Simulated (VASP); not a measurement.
# MnH2O2 in VASP: single point with LDA+U

Aim: the single point of MnH2O2 with LDA+U.

Everything below comes from runs of VASP 6.6.1. Logs are shortened: lines on timing, memory, paths and dates and some standing lists are left out, and cuts for length are marked.

## Step 1: The cell of the first run

The cell holds a slab with vacuum, 5 atoms: a = 3.375 Å, b = 3.376 Å, c = 19.106 Å, α = 90.00°, β = 90.00°, γ = 119.97°.

## Step 2: Single point, LDA+U, collinear spin, ferromagnetic start

The input, INCAR:

```
SYSTEM = MnH2O2
PREC = Accurate
ENCUT = 520
EDIFF = 1E-7
ISMEAR = -1
SIGMA = 0.05
LREAL = .FALSE.
LASPH = .TRUE.
NELM = 150
ALGO = Normal
ISIF = 2
LWAVE = .FALSE.
LCHARG = .FALSE.
ISPIN = 2
MAGMOM = 4.5 0 0 0 0
LORBIT = 11
LMAXMIX = 4
LDAU = .TRUE.
LDAUTYPE = 2
LDAUL = 2 -1 -1
LDAUU = 4.2 0 0
LDAUJ = 0 0 0
LDAUPRINT = 1
GGA = CA
NBANDS = 26
```

The input, KPOINTS:

```
Automatic mesh
0
G
  9 9 1
  0 0 0
```

The input, POSCAR:

```
MnH2O2
1.0
    3.3752350000      0.0000000000      0.0000000000
   -1.6861580000      2.9242980000      0.0000000000
    0.0000000000      0.0000000000     19.1056250000
Mn O H
1 2 2
Direct
    0.0131260000      0.0951120000      0.5000120000
    0.6777140000      0.4271930000      0.5565490000
    0.3488220000      0.7623570000      0.4434300000
    0.3456300000      0.7447510000      0.3925550000
    0.6811070000      0.4125190000      0.6074450000
```

Potentials or basis: VASP PAW LDA potentials, release 64 (Mn_pv, O, H).

Started as:

```bash
$ cat potpaw_LDA.64/Mn_pv/POTCAR potpaw_LDA.64/O/POTCAR potpaw_LDA.64/H/POTCAR > POTCAR
$ mpirun -np 1 vasp_std > vasp.out
```

OUTCAR:

```text
SYSTEM = MnH2O2
   PREC = Accurate
   ENCUT = 520
   EDIFF = 1E-7
   ISMEAR = -1
   LREAL = .FALSE.
   LASPH = .TRUE.
   NELM = 150
   ISIF = 2
   ISPIN = 2
   LORBIT = 11
   GGA = CA

 ion  position               nearest neighbor table
   1  0.013  0.095  0.500-   3 2.22   2 2.22   2 2.23   3 2.23   2 2.23   3 2.23
   2  0.678  0.427  0.557-   5 0.97   1 2.22   1 2.23   1 2.23
   3  0.349  0.762  0.443-   4 0.97   1 2.22   1 2.23   1 2.23
   4  0.346  0.745  0.393-   3 0.97
   5  0.681  0.413  0.607-   2 0.97

  LATTYP: Found a simple monoclinic cell.
 ALAT       =     3.3752350000
 B/A-ratio  =     5.6605317852
 C/A-ratio  =     1.0001069221
 COS(beta)  =    -0.4995141766

  Lattice vectors:

 A1 = (   3.3752350000,   0.0000000000,   0.0000000000)
 A2 = (   0.0000000000,   0.0000000000, -19.1056250000)
 A3 = (  -1.6861580000,   2.9242980000,   0.0000000000)

Analysis of symmetry for initial positions (statically):
=====================================================================
 Subroutine PRICEL returns:
 Original cell was already a primitive cell.

 Routine SETGRP: Setting up the symmetry group for a
 simple monoclinic supercell.

 Subroutine GETGRP returns: Found  1 space group operations
 (whereof  1 operations were pure point group operations)
 out of a pool of  4 trial point group operations.

The static configuration has the point symmetry C_1 .

Analysis of symmetry for dynamics (positions and initial velocities):
=====================================================================
 Subroutine PRICEL returns:
 Original cell was already a primitive cell.

 Routine SETGRP: Setting up the symmetry group for a
 simple monoclinic supercell.

 Subroutine GETGRP returns: Found  1 space group operations
 (whereof  1 operations were pure point group operations)
 out of a pool of  4 trial point group operations.

The dynamic configuration has the point symmetry C_1 .

Analysis of structural, dynamic, and magnetic symmetry:
=====================================================================
 Subroutine PRICEL returns:
 Original cell was already a primitive cell.

 Routine SETGRP: Setting up the symmetry group for a
 simple monoclinic supercell.

 Subroutine GETGRP returns: Found  1 space group operations
 (whereof  1 operations were pure point group operations)
 out of a pool of  4 trial point group operations.

The overall configuration has the point symmetry C_1 .

 Subroutine INISYM returns: Found  1 space group operations
 (whereof  1 operations are pure point group operations),
 and found     1 'primitive' translations

----------------------------------------------------------------------------------------

                                     Primitive cell

  volume of cell :     188.5762

  direct lattice vectors                    reciprocal lattice vectors
     3.375235000  0.000000000  0.000000000     0.296275667  0.170833337  0.000000000
    -1.686158000  2.924298000  0.000000000     0.000000000  0.341962413  0.000000000
     0.000000000  0.000000000 19.105625000     0.000000000  0.000000000  0.052340606

  length of vectors
     3.375235000  3.375595887 19.105625000     0.341998976  0.341962413  0.052340606

  position of ions in fractional coordinates (direct lattice)
     0.013126000  0.095112000  0.500012000
     0.677714000  0.427193000  0.556549000
     0.348822000  0.762357000  0.443430000
     0.345630000  0.744751000  0.392555000
     0.681107000  0.412519000  0.607445000

  ion indices of the primitive-cell ions
   primitive index   ion index
                 1           1
                 2           2
                 3           3
                 4           4
                 5           5

----------------------------------------------------------------------------------------

 KPOINTS: Automatic mesh

Automatic generation of k-mesh.
 Grid dimensions read from file:
 generate k-points for:    9    9    1

 Generating k-lattice:

  Cartesian coordinates                     Fractional coordinates (reciprocal lattice)
[... 22 lines left out ...]
  0.000000  0.111111  0.000000      2.000000
[... 16 lines left out ...]
 -0.111111  0.222222  0.000000      2.000000
  0.000000  0.333333  0.000000      2.000000
 [... further k-points ...]
   k-points           NKPTS =     41   k-points in BZ     NKDIM =     41   number of bands    NBANDS=     26
   number of dos      NEDOS =    301   number of ions     NIONS =      5
   total plane-waves  NPLWV = 112896
   dimension x,y,z NGX =    28 NGY =   28 NGZ =  144
   dimension x,y,z NGXF=    56 NGYF=   56 NGZF=  288
   ions per type =               1   2   2
   NGX,Y,Z   is equivalent  to a cutoff of  13.79, 13.79, 12.53 a.u.
   NGXF,Y,Z  is equivalent  to a cutoff of  27.58, 27.58, 25.06 a.u.
 SYSTEM =  MnH2O2
   PREC   = accura    normal or accurate (medium, high low for compatibility)
   ISTART =      0    job   : 0-new  1-cont  2-samecut
   ICHARG =      2    charge: 1-file 2-atom 10-const
   ISPIN  =      2    spin polarized calculation?
   LNONCOLLINEAR =      F non collinear calculations
   LSORBIT =      F    spin-orbit coupling
   LASPH  =      T    aspherical Exc in radial PAW
   ENCUT  =  520.0 eV  38.22 Ry    6.18 a.u.   6.28  6.28 35.52*2*pi/ulx,y,z
   NELM   =    150;   NELMIN=  2; NELMDL= -5     # of ELM steps
   EDIFF  = 0.1E-06   stopping-criterion for ELM
   LREAL  =      F    real-space projection
   EDIFFG = 0.1E-05   stopping-criterion for IOM
   NSW    =      0    number of steps for IOM
   IBRION =     -1    ionic relax: 0-MD 1-quasi-New 2-CG
   NFREE  =      0    steps in history (QN), initial steepest desc. (CG)
   ISIF   =      2    stress and relaxation
   ISYM   =      2    0-nonsym 1-usesym 2-fastsym
   POTIM  = 0.5000    time-step for ionic-motion
   TEBEG  =    0.0;   TEEND  =   0.0 temperature during run
   PSTRESS=    0.0 pullay stress
   NELECT =      27.0000    total number of electrons
   NUPDOWN=      -1.0000    fix difference up-down
   EMIN   =  10.00;   EMAX   =-10.00  energy-range for DOS
   EFERMI =   0.00;   METHOD = LEGACY
   ISMEAR =    -1;   SIGMA  =   0.05  broadening in eV -4-tet -1-fermi 0-gaus
   EFERMI_NEDOS =   21; number of points for ismear=-14 and -15
   IALGO  =     38    algorithm
   IMIX   =      4    mixing-type and parameters
     AMIX     =   0.40;   BMIX     =  1.00
     AMIX_MAG =   1.60;   BMIX_MAG =  1.00
  volume/ion in A,a.u.               =      37.72       254.52
  Fermi-wavevector in a.u.,A,eV,Ry     =   0.856447  1.618450  9.979892  0.733501
  Thomas-Fermi vector in A             =   1.973350
   LORBIT       =     11    0 simple, 1 ext, 2 COOP (PROOUT), +10 PAW based schemes
 LDA+U is selected, type is set to LDAUTYPE =  2
   angular momentum for each species LDAUL =     2   -1   -1
   U (eV)           for each species LDAUU =   4.2  0.0  0.0
   J (eV)           for each species LDAUJ =   0.0  0.0  0.0
   GGA     = CA    functional components
   LHFCALC =     F    Hartree Fock is set to
   AEXX    =    0.0000 exact exchange contribution
   IVDW    =     0    specifies the selected vdW correction
   LEPSILON=     F    determine dielectric tensor
   LRPA    =     F    only Hartree local field effects (RPA)
 spin polarized calculation
  energy-cutoff  :      520.00
  volume of cell :      188.58
 maximum number of plane-waves:      5135
 NGX is ok and might be reduce to    28
   NGX = 13   NGY = 13   NGZ = 71

atom =   1  type =  1  l = 2

 onsite density matrix

spin component  1

  0.9548  0.0000  0.0001  0.0173 -0.0000
  0.0000  0.9612  0.0001  0.0003  0.0172
  0.0001  0.0001  0.9352  0.0001  0.0001
  0.0173  0.0003  0.0001  0.9615  0.0001
 -0.0000  0.0172  0.0001  0.0001  0.9548

spin component  2

  0.0353  0.0001  0.0001  0.0272 -0.0000
  0.0001  0.0481  0.0001  0.0004  0.0270
  0.0001  0.0001  0.0067  0.0001  0.0000
  0.0272  0.0004  0.0001  0.0486  0.0002
 -0.0000  0.0270  0.0000  0.0002  0.0353

 occupancies and eigenvectors

  o =  0.0067  v =  0.0000  0.0000  0.0000  0.0000  0.0000  0.0005  0.0019 -1.0000  0.0030 -0.0002      0.0000  0.0000  0.0000  0.0000  0.0000  0.0000  0.0000  0.0000  0.0000  0.0000
  o =  0.0139  v =  0.0000  0.0000  0.0000  0.0000  0.0000 -0.7864  0.0060  0.0014  0.6175 -0.0138      0.0000  0.0000  0.0000  0.0000  0.0000  0.0000  0.0000  0.0000  0.0000  0.0000
  o =  0.0139  v =  0.0000  0.0000  0.0000  0.0000  0.0000 -0.0095 -0.6199 -0.0013  0.0115  0.7846      0.0000  0.0000  0.0000  0.0000  0.0000  0.0000  0.0000  0.0000  0.0000  0.0000
  o =  0.0692  v =  0.0000  0.0000  0.0000  0.0000  0.0000  0.3060 -0.6826  0.0001  0.3842 -0.5412      0.0000  0.0000  0.0000  0.0000  0.0000  0.0000  0.0000  0.0000  0.0000  0.0000
  o =  0.0702  v =  0.0000  0.0000  0.0000  0.0000  0.0000 -0.5365 -0.3871 -0.0030 -0.6863 -0.3023      0.0000  0.0000  0.0000  0.0000  0.0000  0.0000  0.0000  0.0000  0.0000  0.0000
  o =  0.9352  v =  0.0061  0.0016 -1.0000  0.0010  0.0022  0.0000  0.0000  0.0000  0.0000  0.0000      0.0000  0.0000  0.0000  0.0000  0.0000  0.0000  0.0000  0.0000  0.0000  0.0000
  o =  0.9405  v =  0.5792  0.4230  0.0026 -0.4811 -0.5041  0.0000  0.0000  0.0000  0.0000  0.0000      0.0000  0.0000  0.0000  0.0000  0.0000  0.0000  0.0000  0.0000  0.0000  0.0000
  o =  0.9405  v = -0.5091  0.4790 -0.0032  0.4169 -0.5809  0.0000  0.0000  0.0000  0.0000  0.0000      0.0000  0.0000  0.0000  0.0000  0.0000  0.0000  0.0000  0.0000  0.0000  0.0000
  o =  0.9754  v =  0.3146 -0.6695  0.0000  0.3754 -0.5585  0.0000  0.0000  0.0000  0.0000  0.0000      0.0000  0.0000  0.0000  0.0000  0.0000  0.0000  0.0000  0.0000  0.0000  0.0000
  o =  0.9759  v = -0.5534 -0.3787 -0.0053 -0.6737 -0.3107  0.0000  0.0000  0.0000  0.0000  0.0000      0.0000  0.0000  0.0000  0.0000  0.0000  0.0000  0.0000  0.0000  0.0000  0.0000

 number of electron      26.9999995 magnetization       4.9999803

 Free energy of the ion-electron system (eV)
  ---------------------------------------------------
  ext. energy  EPLUGINS =         0.00000000
  ---------------------------------------------------
  free energy    TOTEN  =       -31.88621071 eV

  energy without entropy =      -31.88621068  energy(sigma->0) =      -31.88621070

 E-fermi :  -1.1687     XC(G=0):  -3.1762

 val. band max:       -1.9162507172   @ k =   0.0000   0.0000   0.0000
 cond. band min:      -0.4947671402   @ k =   0.0000   0.0000   0.0000
 fundamental gap:      1.4214835770
 Fermi energy:        -1.1686694463

 spin component 1

 k-point     1 :       0.0000    0.0000    0.0000
  band No.  band energies     occupation
      1     -50.3170      1.00000
      2     -50.2481      1.00000
      3     -50.2464      1.00000
      4     -21.1009      1.00000
      5     -20.6511      1.00000
      6      -9.9594      1.00000
[... 1337 lines left out ...]
     24       6.8871      0.00000
     25       7.2824      0.00000

 [... further k-points ...]

 [bands above 25 left out]

------------------------ aborting loop because EDIFF is reached ----------------------------------------

  FORCE on cell =-STRESS in cart. coord.  units (eV):
  Direction    XX          YY          ZZ          XY          YZ          ZX
  --------------------------------------------------------------------------------------
  -------------------------------------------------------------------------------------
  Total       -2.4343718     -2.4547775     -1.5666577      0.0054411      0.0059480      0.0129045
  in kB      -20.6828601    -20.8562311    -13.3106049      0.0462284      0.0505353      0.1096387
  external PRESSURE =     -18.2832320 kB  Pullay stress =       0.0000000 kB

 VOLUME and BASIS-vectors are now :
 -----------------------------------------------------------------------------
  energy-cutoff  :      520.00
  volume of cell :      188.58
      direct lattice vectors                 reciprocal lattice vectors
     3.375235000  0.000000000  0.000000000     0.296275667  0.170833337  0.000000000
    -1.686158000  2.924298000  0.000000000     0.000000000  0.341962413  0.000000000
     0.000000000  0.000000000 19.105625000     0.000000000  0.000000000  0.052340606

 POSITION                                       TOTAL-FORCE (eV/Angst)
 -----------------------------------------------------------------------------------
     -0.11607      0.27814      9.55304         0.010337     -0.013421     -0.005286
      1.56713      1.24924     10.63322         0.026337     -0.015104     -0.529270
     -0.10810      2.22936      8.47201        -0.003596     -0.027684      0.556961
     -0.08919      2.17787      7.50001        -0.011848      0.029986      0.065045
      1.60332      1.20633     11.60562        -0.021230      0.026223     -0.087450
 -----------------------------------------------------------------------------------
    total drift:                                0.000520     -0.000479      0.000145

  FREE ENERGIE OF THE ION-ELECTRON SYSTEM (eV)
  ---------------------------------------------------
  free  energy   TOTEN  =       -31.8862107128 eV

  energy  without entropy=      -31.8862106848  energy(sigma->0) =      -31.88621070

 total charge

# of ion       s       p       d       tot
------------------------------------------
    1        0.192   6.161   4.923  11.277
    2        1.541   3.532   0.000   5.073
    3        1.541   3.532   0.000   5.073
    4        0.614   0.122   0.000   0.736
    5        0.613   0.122   0.000   0.735
--------------------------------------------------
tot          4.502  13.469   4.923  22.893

 magnetization (x)

# of ion       s       p       d       tot
------------------------------------------
    1        0.021   0.018   4.584   4.623
    2        0.010   0.040   0.000   0.050
    3        0.010   0.040   0.000   0.050
    4        0.004   0.001   0.000   0.005
    5        0.004   0.001   0.000   0.005
--------------------------------------------------
tot          0.049   0.101   4.584   4.734
```

Wall time 6.1 min (1 thread of Intel Xeon 6975P-C (Granite Rapids), shared host); peak memory 0.48 GiB.

What came out:

| Quantity | Value |
| --- | --- |
| Free energy | -31.8862 eV |
| Largest force | 0.558 eV/Å |
| Band gap on the k mesh | 1.42 eV |
| Net moment | 5.00 μB per cell |
| Site moments | Mn +4.62; O +0.05; H +0.01 μB |
| Valence electrons inside the program's atomic spheres | Mn 11.28; O 5.07; H 0.74, 0.73 |

Forces on the atoms (eV/Å):
```
Mn   0.010 -0.013 -0.005
O    0.026 -0.015 -0.529
O   -0.004 -0.028  0.557
H   -0.012  0.030  0.065
H   -0.021  0.026 -0.087
```

Eigenvalues of the final occupation matrices:
| site | spin | trace | eigenvalues |
| --- | --- | --- | --- |
| site 1 d | 1 | 4.77 | 0.94 0.94 0.94 0.98 0.98 |
| site 1 d | 2 | 0.17 | 0.01 0.01 0.01 0.07 0.07 |

Caveat: there is no dipole correction, which matters where the two faces differ.
